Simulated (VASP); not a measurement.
# ScZn (Pm-3m) in VASP: a series of runs

The runs below take ScZn through single point, relaxation of cell and atoms, with PBEsol.

Everything below comes from runs of VASP 6.6.1. Logs are shortened: lines on timing, memory, paths and dates and some standing lists are left out, and cuts for length are marked.

## Step 1: The cell of the first run

Symmetry: Pm-3m, No. 221, cubic system. Conventional cell: a = 3.300 Å, b = 3.300 Å, c = 3.300 Å, α = 90.00°, β = 90.00°, γ = 90.00°. Sc (site symmetry m-3m) has 8 Zn at 2.86 Å and 6 Sc at 3.30 Å within 3.8 Å. Within 3.8 Å of Zn (site symmetry m-3m) lie 8 Sc at 2.86 Å and 6 Zn at 3.30 Å.

## Step 2: Single point, PBEsol

INCAR

```
  PREC = Accurate
  ENCUT = 500
  EDIFF = 1E-6
  ISMEAR = 0
  SIGMA = 0.1
  LREAL = False
  LASPH = True
  NELM = 120
  ALGO = Normal
  ISIF = 2
  LWAVE = False
  LCHARG = False
  GGA = PS
  NBANDS = 18
  GGA_COMPAT = False
```

KPOINTS

```
Automatic mesh
0
Gamma
  6 6 6
```

POSCAR

```
ScZn
1.0
    3.3000000000      0.0000000000      0.0000000000
    0.0000000000      3.3000000000      0.0000000000
    0.0000000000      0.0000000000      3.3000000000
Sc Zn
1 1
Direct
    0.0000000000      0.0000000000      0.0000000000
    0.5000000000      0.5000000000      0.5000000000
```

Potentials or basis: VASP PAW PBE potentials, release 64 (Sc_sv, Zn).

Started as:

```
cat potpaw_PBE.64/Sc_sv/POTCAR potpaw_PBE.64/Zn/POTCAR > POTCAR
mpirun -np 1 vasp_std > vasp.out
```

OUTCAR:

```text
PREC = Accurate
   ENCUT = 500
   EDIFF = 1E-6
   ISMEAR = 0
   LREAL = False
   LASPH = True
   NELM = 120
   ISIF = 2
   GGA = PS

 ion  position               nearest neighbor table
   1  0.000  0.000  0.000-   2 2.86   2 2.86   2 2.86   2 2.86   2 2.86   2 2.86   2 2.86   2 2.86

   2  0.500  0.500  0.500-   1 2.86   1 2.86   1 2.86   1 2.86   1 2.86   1 2.86   1 2.86   1 2.86

  LATTYP: Found a simple cubic cell.
 ALAT       =     3.3000000000

  Lattice vectors:

 A1 = (   3.3000000000,   0.0000000000,   0.0000000000)
 A2 = (   0.0000000000,   3.3000000000,   0.0000000000)
 A3 = (   0.0000000000,   0.0000000000,   3.3000000000)

Analysis of symmetry for initial positions (statically):
=====================================================================
 Subroutine PRICEL returns:
 Original cell was already a primitive cell.

 Routine SETGRP: Setting up the symmetry group for a
 simple cubic supercell.

 Subroutine GETGRP returns: Found 48 space group operations
 (whereof 48 operations were pure point group operations)
 out of a pool of 48 trial point group operations.

The static configuration has the point symmetry O_h .

Analysis of symmetry for dynamics (positions and initial velocities):
=====================================================================
 Subroutine PRICEL returns:
 Original cell was already a primitive cell.

 Routine SETGRP: Setting up the symmetry group for a
 simple cubic supercell.

 Subroutine GETGRP returns: Found 48 space group operations
 (whereof 48 operations were pure point group operations)
 out of a pool of 48 trial point group operations.

The dynamic configuration has the point symmetry O_h .

 Subroutine INISYM returns: Found 48 space group operations
 (whereof 48 operations are pure point group operations),
 and found     1 'primitive' translations

----------------------------------------------------------------------------------------

                                     Primitive cell

  volume of cell :      35.9370

  direct lattice vectors                    reciprocal lattice vectors
     3.300000000  0.000000000  0.000000000     0.303030303  0.000000000  0.000000000
     0.000000000  3.300000000  0.000000000     0.000000000  0.303030303  0.000000000
     0.000000000  0.000000000  3.300000000     0.000000000  0.000000000  0.303030303

  length of vectors
     3.300000000  3.300000000  3.300000000     0.303030303  0.303030303  0.303030303

  position of ions in fractional coordinates (direct lattice)
     0.000000000  0.000000000  0.000000000
     0.500000000  0.500000000  0.500000000

  ion indices of the primitive-cell ions
   primitive index   ion index
                 1           1
                 2           2

----------------------------------------------------------------------------------------

 KPOINTS: Automatic mesh

Automatic generation of k-mesh.
 Grid dimensions read from file:
 generate k-points for:    6    6    6

 Generating k-lattice:

  Cartesian coordinates                     Fractional coordinates (reciprocal lattice)
     0.050505051  0.000000000  0.000000000     0.166666667  0.000000000  0.000000000
     0.000000000  0.050505051  0.000000000     0.000000000  0.166666667  0.000000000
     0.000000000  0.000000000  0.050505051     0.000000000  0.000000000  0.166666667

  Length of vectors
     0.050505051  0.050505051  0.050505051

  Shift w.r.t. Gamma in fractional coordinates (k-lattice)
     0.000000000  0.000000000  0.000000000

 Subroutine IBZKPT returns following result:
 ===========================================

 Found     20 irreducible k-points:

 Following reciprocal coordinates:
            Coordinates               Weight
  0.000000  0.000000  0.000000      1.000000
  0.166667  0.000000  0.000000      6.000000
  0.333333  0.000000  0.000000      6.000000
  0.500000  0.000000  0.000000      3.000000
  0.166667  0.166667  0.000000     12.000000
  0.333333  0.166667  0.000000     24.000000
[... 12 lines left out ...]
  0.500000  0.500000  0.333333      6.000000
  0.500000  0.500000  0.500000      1.000000
   k-points           NKPTS =     20   k-points in BZ     NKDIM =     20   number of bands    NBANDS=     18
   number of dos      NEDOS =    301   number of ions     NIONS =      2
   total plane-waves  NPLWV =  13824
   dimension x,y,z NGX =    24 NGY =   24 NGZ =   24
   dimension x,y,z NGXF=    48 NGYF=   48 NGZF=   48
   ions per type =               1   1
   NGX,Y,Z   is equivalent  to a cutoff of  12.09, 12.09, 12.09 a.u.
   NGXF,Y,Z  is equivalent  to a cutoff of  24.18, 24.18, 24.18 a.u.
 SYSTEM =  unknown system
   PREC   = accura    normal or accurate (medium, high low for compatibility)
   ISTART =      0    job   : 0-new  1-cont  2-samecut
   ICHARG =      2    charge: 1-file 2-atom 10-const
   ISPIN  =      1    spin polarized calculation?
   LNONCOLLINEAR =      F non collinear calculations
   LSORBIT =      F    spin-orbit coupling
   LASPH  =      T    aspherical Exc in radial PAW
   ENCUT  =  500.0 eV  36.75 Ry    6.06 a.u.   6.02  6.02  6.02*2*pi/ulx,y,z
   NELM   =    120;   NELMIN=  2; NELMDL= -5     # of ELM steps
   EDIFF  = 0.1E-05   stopping-criterion for ELM
   LREAL  =      F    real-space projection
   EDIFFG = 0.1E-04   stopping-criterion for IOM
   NSW    =      0    number of steps for IOM
   IBRION =     -1    ionic relax: 0-MD 1-quasi-New 2-CG
   NFREE  =      0    steps in history (QN), initial steepest desc. (CG)
   ISIF   =      2    stress and relaxation
   ISYM   =      2    0-nonsym 1-usesym 2-fastsym
   POTIM  = 0.5000    time-step for ionic-motion
   TEBEG  =    0.0;   TEEND  =   0.0 temperature during run
   PSTRESS=    0.0 pullay stress
   NELECT =      23.0000    total number of electrons
   NUPDOWN=      -1.0000    fix difference up-down
   EMIN   =  10.00;   EMAX   =-10.00  energy-range for DOS
   EFERMI =   0.00;   METHOD = LEGACY
   ISMEAR =     0;   SIGMA  =   0.10  broadening in eV -4-tet -1-fermi 0-gaus
   EFERMI_NEDOS =   21; number of points for ismear=-14 and -15
   IALGO  =     38    algorithm
   IMIX   =      4    mixing-type and parameters
     AMIX     =   0.40;   BMIX     =  1.00
     AMIX_MAG =   1.60;   BMIX_MAG =  1.00
  volume/ion in A,a.u.               =      17.97       121.26
  Fermi-wavevector in a.u.,A,eV,Ry     =   1.410815  2.666054 27.081035  1.990400
  Thomas-Fermi vector in A             =   2.532730
   LORBIT       =      0    0 simple, 1 ext, 2 COOP (PROOUT), +10 PAW based schemes
   GGA     = PS    functional components
   LHFCALC =     F    Hartree Fock is set to
   AEXX    =    0.0000 exact exchange contribution
   IVDW    =     0    specifies the selected vdW correction
   LEPSILON=     F    determine dielectric tensor
   LRPA    =     F    only Hartree local field effects (RPA)
 non-spin polarized calculation
 Gauss-broadening in eV      SIGMA  =   0.10
  energy-cutoff  :      500.00
  volume of cell :       35.94
 maximum number of plane-waves:       931
   NGX = 13   NGY = 13   NGZ = 13

 number of electron      22.9999955 magnetization

 Free energy of the ion-electron system (eV)
  ---------------------------------------------------
  ext. energy  EPLUGINS =         0.00000000
  ---------------------------------------------------
  free energy    TOTEN  =        -8.98027447 eV

  energy without entropy =       -8.96761267  energy(sigma->0) =       -8.97394357

 E-fermi :   3.8209     XC(G=0): -11.1453

 val. band max:        3.8008589268   @ k =   0.5000   0.3333   0.0000
 cond. band min:       3.8325465637   @ k =   0.1667   0.1667   0.1667
 fundamental gap:      0.0316876368
 Fermi energy:         3.8209377605

 k-point     1 :       0.0000    0.0000    0.0000
  band No.  band energies     occupation
      1     -45.5371      2.00000
      2     -24.1696      2.00000
      3     -24.1696      2.00000
      4     -24.1696      2.00000
      5      -4.0024      2.00000
      6      -3.4271      2.00000
[... 10 lines left out ...]
     17       9.4057      0.00000
     18       9.4057      0.00000

 k-point     2 :       0.1667    0.0000    0.0000
  band No.  band energies     occupation
      1     -45.5324      2.00000
      2     -24.2236      2.00000
      3     -24.1651      2.00000
      4     -24.1651      2.00000
      5      -3.5971      2.00000
      6      -3.4021      2.00000
[... 10 lines left out ...]
     17      10.4818      0.00000
     18      10.4818      0.00000

 k-point     3 :       0.3333    0.0000    0.0000
  band No.  band energies     occupation
      1     -45.5229      2.00000
      2     -24.3302      2.00000
      3     -24.1561      2.00000
      4     -24.1561      2.00000
      5      -3.3517      2.00000
      6      -3.3023      2.00000
[... 10 lines left out ...]
     17      12.5518      0.00000
     18      12.5518      0.00000

 k-point     4 :       0.5000    0.0000    0.0000
  band No.  band energies     occupation
      1     -45.5181      2.00000
      2     -24.3828      2.00000
      3     -24.1515      2.00000
      4     -24.1515      2.00000
      5      -3.3263      2.00000
      6      -3.2454      2.00000
[... 291 lines left out ...]
      4     -24.2823      2.00000
      5      -3.3453      2.00000
      6      -3.2888      2.00000
[... 10 lines left out ...]
     17       8.2042      0.00000
     18      11.2707      0.00000

 k-point    19 :       0.5000    0.5000    0.3333
  band No.  band energies     occupation
      1     -45.4866      2.00000
      2     -24.3316      2.00000
      3     -24.3316      2.00000
      4     -24.2777      2.00000
      5      -3.3490      2.00000
      6      -3.2961      2.00000
[... 10 lines left out ...]
     17       8.0019      0.00000
     18       9.8159      0.00000

 k-point    20 :       0.5000    0.5000    0.5000
  band No.  band energies     occupation
      1     -45.4822      2.00000
      2     -24.3253      2.00000
      3     -24.3253      2.00000
      4     -24.3253      2.00000
      5      -3.3170      2.00000
      6      -3.3170      2.00000
[... 10 lines left out ...]
     17       9.0166      0.00000
     18       9.0166      0.00000

------------------------ aborting loop because EDIFF is reached ----------------------------------------

  FORCE on cell =-STRESS in cart. coord.  units (eV):
  Direction    XX          YY          ZZ          XY          YZ          ZX
  --------------------------------------------------------------------------------------
  -------------------------------------------------------------------------------------
  Total        0.0417846      0.0417846      0.0417846      0.0000000      0.0000000      0.0000000
  in kB        1.8628796      1.8628796      1.8628796      0.0000000      0.0000000      0.0000000
  external PRESSURE =       1.8628796 kB  Pullay stress =       0.0000000 kB

 VOLUME and BASIS-vectors are now :
 -----------------------------------------------------------------------------
  energy-cutoff  :      500.00
  volume of cell :       35.94
      direct lattice vectors                 reciprocal lattice vectors
     3.300000000  0.000000000  0.000000000     0.303030303  0.000000000  0.000000000
     0.000000000  3.300000000  0.000000000     0.000000000  0.303030303  0.000000000
     0.000000000  0.000000000  3.300000000     0.000000000  0.000000000  0.303030303

 POSITION                                       TOTAL-FORCE (eV/Angst)
 -----------------------------------------------------------------------------------
      0.00000      0.00000      0.00000         0.000000      0.000000      0.000000
      1.65000      1.65000      1.65000         0.000000      0.000000      0.000000
 -----------------------------------------------------------------------------------
    total drift:                                0.000000      0.000000     -0.000000

  FREE ENERGIE OF THE ION-ELECTRON SYSTEM (eV)
  ---------------------------------------------------
  free  energy   TOTEN  =        -8.9802744666 eV

  energy  without entropy=       -8.9676126735  energy(sigma->0) =       -8.97394357
```

It took 12 s on 1 thread of Intel Xeon Platinum 8375C at 2.90GHz (Ice Lake), shared host; peak memory 0.14 GiB.

Results:

```yaml
Free_energy: -8.9803 eV
Pressure: 0.2 GPa
Band_gap_on_the_k_mesh: zero (an odd number of electrons rules out a gap without spin polarisation)
```

Levels at points of the mesh, in eV from the Fermi level:
```
           k point  band 10  band 11  band 12  band 13  band 14  band 15
(0.00, 0.00, 0.00)    -6.92     0.06     0.06     3.05     3.05     3.05
(0.50, 0.00, 0.00)    -4.46    -3.73     0.34     1.23     1.23     3.07
(0.50, 0.50, 0.00)    -3.64    -0.61    -0.61     0.25     2.20     2.20
(0.50, 0.50, 0.50)    -1.80    -1.80    -1.80     0.92     3.87     3.87
```

Caveat: the PAW data sets were made with another functional, which shifts forces and pressure a little.

[end of part 1 of 3]
